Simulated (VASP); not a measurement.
Method: PBE GGA, VASP's PBE PAW potentials (set 64) (plane waves; VASP).

VASP input:

File POSCAR:
```
NiSi2
1
   -0.0000000000     2.7265216237     2.7265216237
    2.7265216237     0.0000000000     2.7265216237
    2.7265216237     2.7265216237    -0.0000000000
Si Ni
2 1
Direct
  0.2500000000   0.2500000000   0.2500000000
  0.7500000000   0.7500000000   0.7500000000
  0.0000000000   0.0000000000   0.0000000000
```

File KPOINTS:
```
k-points along high-symmetry lines
15
Line-mode
Reciprocal
  0.000000   0.000000   0.000000 ! GAMMA
  0.500000   0.000000   0.500000 ! X

  0.500000   0.000000   0.500000 ! X
  0.625000   0.250000   0.625000 ! U

  0.375000   0.375000   0.750000 ! K
  0.000000   0.000000   0.000000 ! GAMMA

  0.000000   0.000000   0.000000 ! GAMMA
  0.500000   0.500000   0.500000 ! L

  0.500000   0.500000   0.500000 ! L
  0.500000   0.250000   0.750000 ! W

  0.500000   0.250000   0.750000 ! W
  0.500000   0.000000   0.500000 ! X
```

**INCAR**
```
ALGO = Normal   ! blocked Davidson
NELM = 100   ! most electronic steps
EDIFF = 1E-7
LCHARG = .FALSE.
ICHARG = 11   ! fixed density
SYSTEM = NiSi2
GGA = PE   ! PBE
SIGMA = 0.05   ! width (eV)
LREAL = .FALSE.
LMAXMIX = 4   ! l cut-off of mixed one-centre charges
LORBIT = 11   ! lm-projected
ISMEAR = 0   ! Gaussian
ENCUT = 520
LWAVE = .FALSE.
PREC = Accurate
LASPH = .TRUE.   ! aspherical one-centre terms
```

POTCAR, in this order: Si Ni (PBE.64 set). Program: vasp_std. Read from the step before: CHGCAR.

Output

OUTCAR:
```
 ion  position               nearest neighbor table
   1  0.250  0.250  0.250-   3 2.36   3 2.36   3 2.36   3 2.36   2 2.73   2 2.73   2 2.73   2 2.73
                             2 2.73   2 2.73
   2  0.750  0.750  0.750-   3 2.36   3 2.36   3 2.36   3 2.36   1 2.73   1 2.73   1 2.73   1 2.73
                             1 2.73   1 2.73
   3  0.000  0.000  0.000-   2 2.36   2 2.36   2 2.36   1 2.36   2 2.36   1 2.36   1 2.36   1 2.36
  LATTYP: Found a face centered cubic cell.
 ALAT       =     5.4530432474
 Subroutine PRICEL returns:
 Original cell was already a primitive cell.
 Subroutine GETGRP returns: Found 48 space group operations
The static configuration has the point symmetry O_h .
The dynamic configuration has the point symmetry O_h .
 Subroutine INISYM returns: Found 48 space group operations
   k-points           NKPTS =     90   k-points in BZ     NKDIM =     90   number of bands    NBANDS=     13
   number of dos      NEDOS =    301   number of ions     NIONS =      3
   total plane-waves  NPLWV =  27000
   dimension x,y,z NGX =    30 NGY =   30 NGZ =   30
   dimension x,y,z NGXF=    60 NGYF=   60 NGZF=   60
   ions per type =               2   1
   PREC   = accura    normal or accurate (medium, high low for compatibility)
   ISTART =      0    job   : 0-new  1-cont  2-samecut
   ICHARG =     11    charge: 1-file 2-atom 10-const
   ISPIN  =      1    spin polarized calculation?
   LNONCOLLINEAR =      F non collinear calculations
...
```

**OSZICAR**
```
       N       E                     dE             d eps       ncg     rms          rms(c)
DAV:   1     0.693045527774E+02    0.69305E+02   -0.80799E+03  2340   0.143E+03
DAV:   2    -0.129122905854E+02   -0.82217E+02   -0.77666E+02  2445   0.252E+02
DAV:   3    -0.164164247115E+02   -0.35041E+01   -0.33773E+01  3098   0.569E+01
DAV:   4    -0.164745519714E+02   -0.58127E-01   -0.58056E-01  2817   0.669E+00
DAV:   5    -0.164760452026E+02   -0.14932E-02   -0.14931E-02  3100   0.109E+00
DAV:   6    -0.164761114973E+02   -0.66295E-04   -0.66295E-04  3353   0.191E-01
DAV:   7    -0.164761121152E+02   -0.61792E-06   -0.61813E-06  3050   0.167E-02
DAV:   8    -0.164761121367E+02   -0.21434E-07   -0.21337E-07  2329   0.237E-03
   1 F= -.16476112E+02 E0= -.16475262E+02  d E =-.170096E-02
```

**OUTCAR**
```
 val. band max:       10.1925796129   @ k =   0.6161   0.2321   0.6161

 cond. band min:      10.2387672877   @ k =   0.1071   0.0000   0.1071



 k-point     1 :       0.0000    0.0000    0.0000
  band No.  band energies     occupation
      1      -3.5339      2.00000
      2       5.0344      2.00000
      3       5.0344      2.00000
      4       5.0344      2.00000
      5       6.6966      2.00000
      6       6.6966      2.00000
      7       9.5697      2.00000
      8      11.7328      0.00000
      9      11.7328      0.00000
     10      11.7328      0.00000
     11      12.3998      0.00000
     12      12.3998      0.00000
     13      12.3998      0.00000

 k-point     2 :       0.0357    0.0000    0.0357
  band No.  band energies     occupation
      1      -3.5092      2.00000
      2       4.9920      2.00000
      3       5.0364      2.00000
      4       5.0364      2.00000
      5       6.6820      2.00000
      6       6.7012      2.00000
      7       9.5699      2.00000
      8      11.3510      0.00000
      9      11.3510      0.00000
     10      11.8149      0.00000
     11      12.2917      0.00000
     12      12.8140      0.00000
     13      12.8140      0.00000

 k-point     3 :       0.0714    0.0000    0.0714
  band No.  band energies     occupation
      1      -3.4350      2.00000
      2       4.8718      2.00000
      3       5.0427      2.00000
      4       5.0427      2.00000
      5       6.6375      2.00000
      6       6.7150      2.00000
      7       9.5708      2.00000
      8      10.7893      0.00000
      9      10.7893      0.00000
     10      11.9582      0.00000
     11      12.0540      0.00000
     12      13.4674      0.00000
     13      13.4674      0.00000

 k-point     4 :       0.1071    0.0000    0.1071
  band No.  band energies     occupation
      1      -3.3116      2.00000
      2       4.6909      2.00000
      3       5.0541      2.00000
      4       5.0541      2.00000
...
```

The density is held fixed in this step, so its total energy and stress have no physical meaning.

The compound is NiSi2 in the fluorite structure. It was relaxed first. The run is not spin-polarised, so no magnetic state was tried. It comes out as a metal: the number of filled bands changes along the path (7 at Γ, 10 further towards X). The "val. band max" and "cond. band min" lines are only the highest filled and lowest empty levels at the sampled k-points, not the edges of a gap.
